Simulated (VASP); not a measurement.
Input for VASP

**INCAR**
```
SYSTEM = Ba
PREC = Accurate
ENCUT = 400
EDIFF = 1E-6
NELM = 40
ALGO = Normal
LREAL = .FALSE.
LASPH = .TRUE.
ISMEAR = 1
SIGMA = 0.1
GGA = PE
LMAXMIX = 4
LWAVE = .FALSE.
LCHARG = .FALSE.
ISIF = 2
```

### KPOINTS
```
Automatic mesh
0
Gamma
8 8 8
0 0 0
```

File POSCAR:
```
Ba
1
   -2.5602000000     2.5602000000     2.5602000000
    2.5602000000    -2.5602000000     2.5602000000
    2.5602000000     2.5602000000    -2.5602000000
Ba
2
Direct
  0.0000000000   0.0000000000   0.0000000000
  0.0000000000   0.0000000000   0.0000000000
```

POTCAR, in this order: Ba_sv (PBE.64 set). Program: vasp_std.

Q: What happens when VASP runs on this input?

A: There is a fault: one atom is typed twice, on or next to the same site. VASP stops with an error: VERY BAD NEWS! internal error in subroutine LATTYP: Cellvolume is zero ! -3 ----> I REFUSE TO CONTINUE WITH THIS SICK JOB ... BYE!!! <----

File standard output:
```
 POSCAR found type information on POSCAR Ba
 POSCAR found :  1 types and       2 ions
 Reading from existing POTCAR
 Reading from existing POTCAR
 LDA part: xc-table for (Slater+PW92), standard interpolation

 -----------------------------------------------------------------------------
|                                                                             |
|           W    W    AA    RRRRR   N    N  II  N    N   GGGG   !!!           |
|           W    W   A  A   R    R  NN   N  II  NN   N  G    G  !!!           |
|           W    W  A    A  R    R  N N  N  II  N N  N  G       !!!           |
|           W WW W  AAAAAA  RRRRR   N  N N  II  N  N N  G  GGG   !            |
|           WW  WW  A    A  R   R   N   NN  II  N   NN  G    G                |
|           W    W  A    A  R    R  N    N  II  N    N   GGGG   !!!           |
|                                                                             |
|     The distance between some ions is very small. Please check the          |
|     nearest-neighbor list in the OUTCAR file.                               |
|     I HOPE YOU KNOW WHAT YOU ARE DOING!                                     |
|                                                                             |
 -----------------------------------------------------------------------------

 -----------------------------------------------------------------------------
|                                                                             |
|     EEEEEEE  RRRRRR   RRRRRR   OOOOOOO  RRRRRR      ###     ###     ###     |
|     E        R     R  R     R  O     O  R     R     ###     ###     ###     |
|     E        R     R  R     R  O     O  R     R     ###     ###     ###     |
|     EEEEE    RRRRRR   RRRRRR   O     O  RRRRRR       #       #       #      |
|     E        R   R    R   R    O     O  R   R                               |
|     E        R    R   R    R   O     O  R    R      ###     ###     ###     |
|     EEEEEEE  R     R  R     R  OOOOOOO  R     R     ###     ###     ###     |
|                                                                             |
|     VERY BAD NEWS! internal error in subroutine LATTYP: Cellvolume is       |
|     zero ! -3                                                               |
|                                                                             |
|       ---->  I REFUSE TO CONTINUE WITH THIS SICK JOB ... BYE!!! <----       |
|                                                                             |
 -----------------------------------------------------------------------------
```

To mend it, correct POSCAR.
File POSCAR:
```
Ba
1
   -2.5602000000     2.5602000000     2.5602000000
    2.5602000000    -2.5602000000     2.5602000000
    2.5602000000     2.5602000000    -2.5602000000
Ba
1
Direct
  0.0000000000   0.0000000000   0.0000000000
```
The mended run (PBE GGA, plane waves, VASP's PBE PAW potentials (set 64)) converges, and its OSZICAR ends with
```
   1 F= -.19057976E+01 E0= -.19059942E+01  d E =0.589734E-03
```

The compound is Ba in the bcc structure. The cell was not relaxed at this level.
